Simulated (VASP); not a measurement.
```
WC
1.0
    1.48410    -2.57054     0.00000
    1.48410     2.57054     0.00000
    0.00000     0.00000     2.89680
W C
1 1
Direct
  0.00000   0.00000   0.00000
  0.33333   0.66667   0.50000
```

The base run (VASP): PBE GGA, plane waves, VASP's PBE PAW potentials (set 64). Settings: 520 eV cut-off, 13×13×11 Γ-centred mesh, first-order Methfessel-Paxton smearing of 0.10 eV, potentials W_sv C.

One setting is varied; ΔE counts from the most expensive setting. The base run took about 20 core-seconds. Times come from single runs on busy shared machines, so they are rough: good to a factor of about 2.

The pressure holds a Pulay error that falls with the cut-off, as the column shows.

```csv
setting,cost over the base run,electronic steps,ΔE (meV/atom),pressure (GPa)
ENCUT = 250,(withheld),(withheld),(withheld),(withheld)
ENCUT = 300,about 1/2,13,-4.8,-24.08
ENCUT = 350,within a factor of 2,13,-1.8,-19.55
ENCUT = 400,within a factor of 2,13,-1.5,-17.22
ENCUT = 450,within a factor of 2,13,0.5,-16.42
base run,reference,13,1.5,-16.21
ENCUT = 600,within a factor of 2,13,1.1,-16.28
ENCUT = 700,within a factor of 2,13,0.0,-16.31
```

Problem. Fill in the missing entries.

Solution. 
- ENCUT = 250, cost over the base run: about 1/3
- ENCUT = 250, electronic steps: 11
- ENCUT = 250, ΔE (meV/atom): -22.8
- ENCUT = 250, pressure (GPa): -31.56

Left out are runs that failed, have no time on record or changed the cell.

The compound is WC in the wc structure. The cell was not relaxed at this level.
